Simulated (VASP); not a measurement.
Data:

Space group Pm-3m (No. 221); a = b = c = 3.9044 Å, α = β = γ = 90.00°

```tsv
atom	site	symmetry	x	y	z
Nb	1a	m-3m	0.0000	0.0000	0.0000
Ir	3c	4/mm.m	0.0000	0.5000	0.5000
```

All values below come from r2SCAN meta-GGA, VASP's PBE PAW potentials (set 64) (plane waves; VASP). Settings: 480 eV cut-off, 8×8×8 Γ-centred mesh, first-order Methfessel-Paxton smearing of 0.10 eV, potentials Nb_sv Ir.

Each relaxation starts from this cell; other phases were not tried.

Q: The cell is relaxed at 1 GPa. What happens?

A: The volume per atom goes from 14.88 to 14.83 Å³ (-0.3 %), and the cell becomes a = 3.900 Å, b = 3.900 Å, c = 3.900 Å, α = 90.00°, β = 90.00°, γ = 90.00°, space group Pm-3m.

Q: The cell is relaxed at 2 GPa. What happens?

A: The volume per atom goes from 14.88 to 14.79 Å³ (-0.6 %), and the cell becomes a = 3.8965 Å, b = 3.8965 Å, c = 3.8965 Å, α = 90.00°, β = 90.00°, γ = 90.00°, space group Pm-3m.

Failed runs are left out, and for metals the shear rows, which the mesh's noise covers.

The structure comes from a computed database's NbIr3 entry (Pm-3m); how it stands against other phases isn't given here.
